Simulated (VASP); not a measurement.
Calculation: PBEsol GGA, VASP's PBE PAW potentials (set 64) (plane waves; VASP).

VASP ran on this input.

**INCAR**
```
ISIF = 3   ! ions, shape and volume
LASPH = .TRUE.
ALGO = Normal   ! blocked Davidson
EDIFF = 1E-6   ! SCF stop (eV)
PREC = Accurate
LWAVE = .FALSE.
SIGMA = 0.1   ! width (eV)
LCHARG = .FALSE.
NSW = 40
EDIFFG = -0.02
NELM = 100   ! most electronic steps
SYSTEM = HgSe
PSTRESS = 50   ! kbar
LMAXMIX = 6   ! l cut-off of mixed one-centre charges
IBRION = 2
GGA = PS
ISMEAR = 1   ! Methfessel-Paxton
ENCUT = 500   ! plane-wave cut-off (eV)
LREAL = .FALSE.   ! projection in real space or not
```

**KPOINTS**
```
Automatic mesh
0
Gamma
11 11 11
0 0 0
```

### POSCAR
```
HgSe
1.0
  0.0000000000   2.9925329584   2.9925329584
  2.9925329584   0.0000000000   2.9925329584
  2.9925329584   2.9925329584   0.0000000000
Hg Se
1 1
direct
  0.0000000000   0.0000000000   0.0000000000
  0.2500000000   0.2500000000   0.2500000000
```

POTCAR, in this order: Hg Se (PBE.64 set). Program: vasp_std.

The resulting files:

OUTCAR:
```
 ion  position               nearest neighbor table
   1  0.000  0.000  0.000-   2 2.59   2 2.59   2 2.59   2 2.59
   2  0.250  0.250  0.250-   1 2.59   1 2.59   1 2.59   1 2.59
  LATTYP: Found a face centered cubic cell.
 ALAT       =     5.9850659168
 Subroutine PRICEL returns:
 Original cell was already a primitive cell.
 Subroutine GETGRP returns: Found 24 space group operations
The static configuration has the point symmetry T_d .
The dynamic configuration has the point symmetry T_d .
 Subroutine INISYM returns: Found 24 space group operations
 Subroutine IBZKPT returns following result:
 Found     56 irreducible k-points:

 Following reciprocal coordinates:
            Coordinates               Weight
  0.000000  0.000000  0.000000      1.000000
  0.090909  0.000000  0.000000      8.000000
  0.181818  0.000000  0.000000      8.000000
  0.272727  0.000000  0.000000      8.000000
  0.363636  0.000000  0.000000      8.000000
  0.454545  0.000000  0.000000      8.000000
  0.090909  0.090909  0.000000      6.000000
  0.181818  0.090909  0.000000     24.000000
  0.272727  0.090909  0.000000     24.000000
  0.363636  0.090909  0.000000     24.000000
  0.454545  0.090909  0.000000     24.000000
 -0.454545  0.090909  0.000000     24.000000
 -0.363636  0.090909  0.000000     24.000000
 -0.272727  0.090909  0.000000     24.000000
 -0.181818  0.090909  0.000000     24.000000
 -0.090909  0.090909  0.000000     12.000000
  0.181818  0.181818  0.000000      6.000000
  0.272727  0.181818  0.000000     24.000000
  0.363636  0.181818  0.000000     24.000000
  0.454545  0.181818  0.000000     24.000000
 -0.454545  0.181818  0.000000     24.000000
 -0.363636  0.181818  0.000000     24.000000
 -0.272727  0.181818  0.000000     24.000000
 -0.181818  0.181818  0.000000     12.000000
...
```

### OSZICAR
```
       N       E                     dE             d eps       ncg     rms          rms(c)
DAV:   1     0.113510007613E+03    0.11351E+03   -0.85206E+03  1456   0.121E+03
DAV:   2    -0.288626007592E+00   -0.11380E+03   -0.10800E+03  1621   0.281E+02
DAV:   3    -0.504198798402E+01   -0.47534E+01   -0.47320E+01  1766   0.590E+01
DAV:   4    -0.506711851895E+01   -0.25131E-01   -0.25127E-01  1576   0.442E+00
DAV:   5    -0.506725090843E+01   -0.13239E-03   -0.13239E-03  1746   0.304E-01    0.937E+00
DAV:   6    -0.476348640904E+01    0.30376E+00   -0.63512E-01  1836   0.129E+01    0.702E+00
DAV:   7    -0.474927574876E+01    0.14211E-01   -0.15818E-01  1566   0.341E+00    0.287E+00
DAV:   8    -0.474670639262E+01    0.25694E-02   -0.23105E-02  1506   0.228E+00    0.247E-01
DAV:   9    -0.474635943055E+01    0.34696E-03   -0.24094E-03  1676   0.822E-01    0.811E-02
DAV:  10    -0.474635194492E+01    0.74856E-05   -0.15599E-04  1561   0.151E-01    0.302E-02
DAV:  11    -0.474636060902E+01   -0.86641E-05   -0.67685E-05  1586   0.118E-01    0.271E-02
DAV:  12    -0.474635601233E+01    0.45967E-05   -0.19418E-05  1586   0.723E-02    0.575E-03
DAV:  13    -0.474635605582E+01   -0.43491E-07   -0.13791E-06  1081   0.881E-03
   1 F= -.30737016E+01 E0= -.30737529E+01  d E =-.307370E+01
```

**OUTCAR**
```
------------------------ aborting loop because EDIFF is reached ----------------------------------------
  FORCE on cell =-STRESS in cart. coord.  units (eV):
  Direction    XX          YY          ZZ          XY          YZ          ZX
  --------------------------------------------------------------------------------------
  Total        1.6609393      1.6609393      1.6609393      0.0000000      0.0000000     -0.0000000
  in kB       49.6498025     49.6498025     49.6498025      0.0000000      0.0000000     -0.0000000
  external PRESSURE =      -0.3501975 kB  Pullay stress =      50.0000000 kB
  volume of cell :       53.60
      direct lattice vectors                 reciprocal lattice vectors
     0.000000000  2.992532958  2.992532958    -0.167082537  0.167082537  0.167082537
     2.992532958  0.000000000  2.992532958     0.167082537 -0.167082537  0.167082537
     2.992532958  2.992532958  0.000000000     0.167082537  0.167082537 -0.167082537
  FREE ENERGIE OF THE ION-ELECTRON SYSTEM (eV)
  ---------------------------------------------------
  free  energy   TOTEN  =        -4.7463560558 eV

  energy  without entropy=       -4.7465100965  energy(sigma->0) =       -4.74640740
  enthalpy is  TOTEN    =        -3.0737015519 eV   P V=        1.6726545039

 reached required accuracy - stopping structural energy minimisation
```
(Selected blocks of OUTCAR.)

The structure was generated: HgSe was put into the zinc blende type (F-43m), which need not be its known phase. It was relaxed first under an external pressure of 5 GPa.
